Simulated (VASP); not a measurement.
# From one sheet to two: 1T-CdCl2 monolayer, part 2 of 2

What are the lattice, gap and band positions of 1T-CdCl2 monolayer, and what does a second sheet change?

VASP 6.6.1, plane waves and PAW; the level of theory is named at each step.

So far. Step 12 (A rigid stacking): Energy at zero smearing: -70.64750 eV.

### 13. Relaxing the bilayer

The lowest stacking relaxes at the monolayer's lattice.

INCAR

```
SYSTEM = CdCl2
PREC = Normal
ENCUT = 360
EDIFF = 1E-07
NELM = 120
ISMEAR = 0
SIGMA = 0.03
LREAL = .FALSE.
ALGO = Normal
METAGGA = R2SCAN
LUSE_VDW = .TRUE.
IVDW_NL = 2
BPARAM = 11.95
CPARAM = 0.0093
LASPH = .TRUE.
NBANDS = 32
LORBIT = 11
LWAVE = .FALSE.
LCHARG = .FALSE.
KPAR = 4
IBRION = 2
NSW = 70
ISIF = 2
EDIFFG = -0.004
POTIM = 0.8
MAXMIX = 40
IDIPOL = 3
LDIPOL = .TRUE.
DIPOL = 0.5 0.5 0.5
```

POSCAR

```
CdCl2
1.0
    3.8125376227      0.0000000000      0.0000000000
   -1.9062688113      3.3017544342      0.0000000000
    0.0000000000      0.0000000000     25.9339943376
Cd Cl
2 4
Direct
    0.0000000000      0.0000000000      0.3839940100
    0.6666666700      0.3333333300      0.6160059900
    0.3333333300      0.6666666700      0.3277551400
    0.6666666700      0.3333333300      0.4402328900
    1.0000000000      0.0000000000      0.5597671100
    0.3333333300      0.6666666700      0.6722448600
```

KPOINTS

```
Automatic mesh
0
Gamma
9 9 1
0 0 0
```

Potentials, in the order of the species: Cd and Cl (PBE family, release 64).

The run is started by

```sh
$ mpirun -np 4 vasp_std
```

Run time: 26 min. Hardware: 4 MPI ranks of Intel Xeon 6975P-C (Granite Rapids), shared host; peak memory 1.6 GiB.

Step by step:

| step | energy less that of the first step (eV) | largest force (eV/Å) |
| --- | --- | --- |
| 1 | 0.0000 | 0.0202 |
| 2 | -0.0001 | 0.0197 |
| 3 | -0.0005 | 0.0258 |
| 4 | -0.0009 | 0.0520 |
| 5 | -0.0009 | 0.1006 |
| 6 | -0.0011 | 0.0722 |
| 7 | -0.0012 | 0.0712 |
| 8 | -0.0013 | 0.0683 |
| 9 | -0.0017 | 0.0620 |
| 10 | -0.0021 | 0.0479 |
| 11 | -0.0019 | 0.0775 |
| 12 | -0.0022 | 0.0475 |
| 13 | -0.0025 | 0.0373 |
| 14 | -0.0028 | 0.0062 |
| 15 | -0.0028 | 0.0032 |

The atoms that moved most (Å):

| atom | dx | dy | dz | length |
| --- | --- | --- | --- | --- |
| Cd2 | 0.000 | 0.000 | -0.045 | 0.045 |
| Cd1 | 0.000 | 0.000 | 0.045 | 0.045 |
| Cl4 | 0.000 | 0.000 | 0.044 | 0.044 |
| Cl5 | 0.000 | 0.000 | -0.044 | 0.044 |
| Cl6 | 0.000 | 0.000 | -0.043 | 0.043 |
| Cl3 | 0.000 | 0.000 | 0.043 | 0.043 |

Final coordinates:

```cif
data_structure
_symmetry_space_group_name_H-M 'P 1'
_symmetry_Int_Tables_number 1
_cell_length_a 3.8125
_cell_length_b 3.8125
_cell_length_c 25.9340
_cell_angle_alpha 90.000
_cell_angle_beta 90.000
_cell_angle_gamma 120.000
_cell_volume 326.46
loop_
_atom_site_label
_atom_site_type_symbol
_atom_site_fract_x
_atom_site_fract_y
_atom_site_fract_z
_atom_site_occupancy
Cd1 Cd 0.00000 0.00000 0.38572 1
Cd2 Cd 0.66667 0.33333 0.61428 1
Cl3 Cl 0.33333 0.66667 0.32940 1
Cl4 Cl 0.66667 0.33333 0.44193 1
Cl5 Cl 0.00000 0.00000 0.55807 1
Cl6 Cl 0.33333 0.66667 0.67060 1
```

This step gave:

| Item | Value |
| --- | --- |
| electronic cycles | 296 |
| free energy (TOTEN) | -70.6516 eV |
| Fermi energy | -4.684 eV |
| dipole moment | 0, 0, 0 e·Å |
| gap on the k-mesh | 4.416 eV |
| least direct gap on the k-mesh | 4.416 eV |

The run ended after 15 ionic steps, 0.003 eV below its first step, once the forces on the free atoms met EDIFFG = -0.004.

### 14. Levels and bands of the bilayer

The same static run as for one sheet shows what the neighbour does to the levels.

INCAR: that of step 13 with these lines changed.

```diff
@@ -3,3 +3,3 @@
 ENCUT = 360
-EDIFF = 1E-07
+EDIFF = 1E-06
 NELM = 120
@@ -20,8 +20,2 @@
 KPAR = 4
-IBRION = 2
-NSW = 70
-ISIF = 2
-EDIFFG = -0.004
-POTIM = 0.8
-MAXMIX = 40
 IDIPOL = 3
@@ -29 +23,4 @@
 DIPOL = 0.5 0.5 0.5
+LVHAR = .TRUE.
+LVACPOTAV = .TRUE.
+NEDOS = 1500
```

POSCAR

```
CdCl2
1.0
    3.8125376227      0.0000000000      0.0000000000
   -1.9062688113      3.3017544342      0.0000000000
    0.0000000000      0.0000000000     25.9339943376
Cd Cl
2 4
Direct
    0.0000000000      0.0000000000      0.3857216142
    0.6666666700      0.3333333300      0.6142783858
    0.3333333300      0.6666666700      0.3293951136
    0.6666666700      0.3333333300      0.4419282173
    0.0000000000      0.0000000000      0.5580717827
    0.3333333300      0.6666666700      0.6706048864
```

KPOINTS is that of step 13.

KPOINTS_OPT

```
Line mode
14
Line-mode
Reciprocal
  0.00000000   0.00000000   0.00000000 GAMMA
  0.50000000   0.00000000   0.00000000 M

  0.50000000   0.00000000   0.00000000 M
  0.33333333   0.33333333   0.00000000 K

  0.33333333   0.33333333   0.00000000 K
  0.00000000   0.00000000   0.00000000 GAMMA
```

The run is started by

```sh
$ mpirun -np 4 vasp_std
```

The job ended after 2.5 min (4 MPI ranks; peak memory 1.5 GiB).

Numbers from this step:

```yaml
electronic_cycles: 25
fermi_energy: -4.737 eV
least_gap_on_mesh_and_path: 4.416 eV
least_direct_gap_on_mesh_and_path: 4.416 eV
vacuum_levels: 3.454, 3.454 eV
ionisation_potentials_of_the_upper_and_lower_face: 8.320, 8.320 eV
electron_affinities_of_the_upper_and_lower_face: 3.904, 3.904 eV
```

The electronic bands at the labelled points (eV, zero at the valence-band top; v1 is the highest filled band, c1 the lowest empty one):

| point | v4 | v3 | v2 | v1 | c1 | c2 | c3 | c4 |
| --- | --- | --- | --- | --- | --- | --- | --- | --- |
| Γ | -0.05 | -0.05 | 0.00 | 0.00 | 4.42 | 4.94 | 6.93 | 6.94 |
| 0.54 of the way | -0.62 | -0.19 | -0.13 | -0.04 | 5.60 | 5.66 | 7.70 | 8.13 |
| M | -0.40 | -0.17 | -0.09 | -0.06 | 5.28 | 5.57 | 7.49 | 7.90 |
| 0.54 of the way | -0.43 | -0.43 | -0.25 | -0.14 | 5.69 | 5.89 | 8.25 | 8.61 |
| K | -0.44 | -0.36 | -0.36 | -0.29 | 6.01 | 6.01 | 8.91 | 9.13 |
| 0.54 of the way | -0.46 | -0.40 | -0.28 | -0.10 | 5.69 | 5.74 | 8.41 | 8.51 |
| Γ | -0.05 | -0.05 | 0.00 | 0.00 | 4.42 | 4.94 | 6.93 | 6.94 |

Of the projections kept (Cd, Cl), the largest for each band there; the rest of the weight can lie on other orbitals:

| point | v4 | v3 | v2 | v1 | c1 | c2 | c3 | c4 |
| --- | --- | --- | --- | --- | --- | --- | --- | --- |
| Γ | Cl 0.87 | Cl 0.87 | Cl 0.87 | Cl 0.87 | Cd 0.51 | Cl 0.52 | Cd 0.66 | Cd 0.60 |
| M | Cl 0.87 | Cl 0.87 | Cl 0.89 | Cl 0.88 | Cd 0.69 | Cd 0.66 | Cd 0.53 | Cd 0.52 |
| K | Cl 0.89 | Cl 0.89 | Cl 0.89 | Cl 0.89 | Cd 0.61 | Cd 0.61 | Cd 0.57 | Cl 0.51 |
| Γ | Cl 0.87 | Cl 0.87 | Cl 0.87 | Cl 0.87 | Cd 0.51 | Cl 0.52 | Cd 0.66 | Cd 0.60 |

Zero at the Fermi level. Table of planar average of the electrostatic potential by height:

| height (Å) | planar average of the electrostatic potential (eV) |
| --- | --- |
| 0 | 8.19 |
| 1 | 8.19 |
| 2 | 8.19 |
| 3 | 8.19 |
| 4 | 8.19 |
| 5 | 8.19 |
| 6 | 8.19 |
| 7 | 8.01 |
| 8 | 1.69 |
| 9 | -2.87 |
| 10 | -0.210 |
| 11 | -2.85 |
| 12 | 1.64 |
| 13 | 7.81 |
| 14 | 0.317 |
| 15 | -2.07 |
| 16 | -0.202 |
| 17 | -3.64 |
| 18 | 2.93 |
| 19 | 8.05 |
| 20 | 8.19 |
| 21 | 8.19 |
| 22 | 8.19 |
| 23 | 8.19 |
| 24 | 8.19 |
| 25 | 8.19 |

Density of states in the PAW spheres, an atom over height of the layer and energy from the Fermi level.

Ten even steps from '_' (0.00 states/eV) to '@' (2.42 states/eV), each cell a mean:
```
____________
____________
::__----__::
%%::@@@@::%%
%%..****..%%
==__----__==
--__----__--
++__====__++
++..++++..++
--__----__--
::__::::__::
..__::::__..
::__::::__::
....::::....
::::::::::::
::::----::::
____________
____________
____________
____________
____________
____________
```
Columns: height of the layer (Å) from 8.5 to 17.4 (not evenly spaced); rows upwards: energy from the Fermi level (eV) from -4.9 to 0.5.

The map of layer states is cut here 0.5 eV above the Fermi level, so it leaves out the states above that, and it starts at -5 eV, leaving out a taller peak below that would set the scale.

The vacuum level lies 8.32 eV above the highest filled level at the upper face; both faces agree, as the slab has next to no dipole.

The program found no field-free point at its default tolerance, but its printed level agrees with the flat part of the planar average.

### 15. Putting the energies together

This step: monolayer and bilayer, r2SCAN + rVV10; plane waves and PAW (VASP 6.6.1).

This step runs nothing: it gathers the runs above.

This step gave:

- polarisability per area of the slab or monolayer: 0.3130 Å
- gap with spin orbit: 4.634 eV
- binding energy: -11.63 meV/Å²
- interlayer gap: 3.012 Å
- bilayer gap: 4.416 eV
- bilayer level below vacuum: 8.320 eV
- lattice a: 3.813 Å
- lattice b: 3.813 Å
- thickness: 2.917 Å
- monolayer gap: 4.659 eV
- ionisation potential at the upper face: 8.335 eV

VASP counts both for electrons: a positive EFIELD is a field along -c, and a positive dipole, in electrons times A, points along -c. Field, by row:

| EFIELD (eV/Å) | dipole along z of the monolayer (e Å) | energy change of the monolayer (eV) |
| --- | --- | --- |
| -0.1 | -0.02736 | -0.001381 |
| 0 | 0 | 0 |
| 0.1 | 0.02737 | -0.001381 |

Rigid sheets, 3.1 Å apart. Stackings, by row:

| stacking | energy above the lowest (meV/Å²) |
| --- | --- |
| same orientation, shift 0.67 0.33 | 0 |
| turned by 180 degrees, shift 0.33 0.67 | 0.1023 |
| same orientation, shift 0.00 0.00 | 0.2168 |
| same orientation, shift 0.33 0.67 | 10.92 |
| turned by 180 degrees, shift 0.00 0.00 | 10.95 |

The polarisability is the slope of the dipole against the field, as a volume for each unit of area.

### 16. Outcome

```
lattice a                                        : 3.81 Å
monolayer gap                                    : 4.66 eV
gap with spin orbit                              : 4.63 eV
binding energy                                   : -11.6 meV/Å²
interlayer gap                                   : 3.01 Å
bilayer gap                                      : 4.42 eV
polarisability per area of the slab or monolayer : 0.313 Å
```

In words: The monolayer relaxes to a = 3.813 Å and has a gap of 4.66 eV (4.63 eV with spin-orbit coupling). The ionisation potential is 8.34 eV at both faces. Of 5 rigid stackings the lowest has the upper sheet in the same orientation and shifted by (0.67, 0.33) in cell vectors, and the highest lies 11.0 meV/Å² above it. Relaxed, the sheets lie 3.01 Å apart and bind by 11.6 meV/Å². The next stacking lies close, and only the lowest was relaxed, so the order could change. The second sheet narrows the gap, to 4.42 eV. All runs are without spin polarisation. The bilayer keeps the monolayer's lattice, and only high-symmetry stackings were tried. Semilocal gaps are too small. Levels against the vacuum, binding and the bilayer's gap are without spin-orbit coupling.

[Lines on the potential files, build, host, timing and source positions are cut from VASP's logs without a mark.]

[Logs are printed without paths, hosts, clocks, repeated set-up lines and the standing remarks that a program may print on its own settings, such as how far it seeks lower states.]

[Hosts, paths, dates, database ids (printed as entryN), source tags and the programs' standing remarks are cut or masked in the printed files.]

[Runs that stopped without an error message from VASP are left out.]

[In band tables of VASP the shares of atoms and orbitals are scaled to a sum of 1 inside the atoms' spheres.]
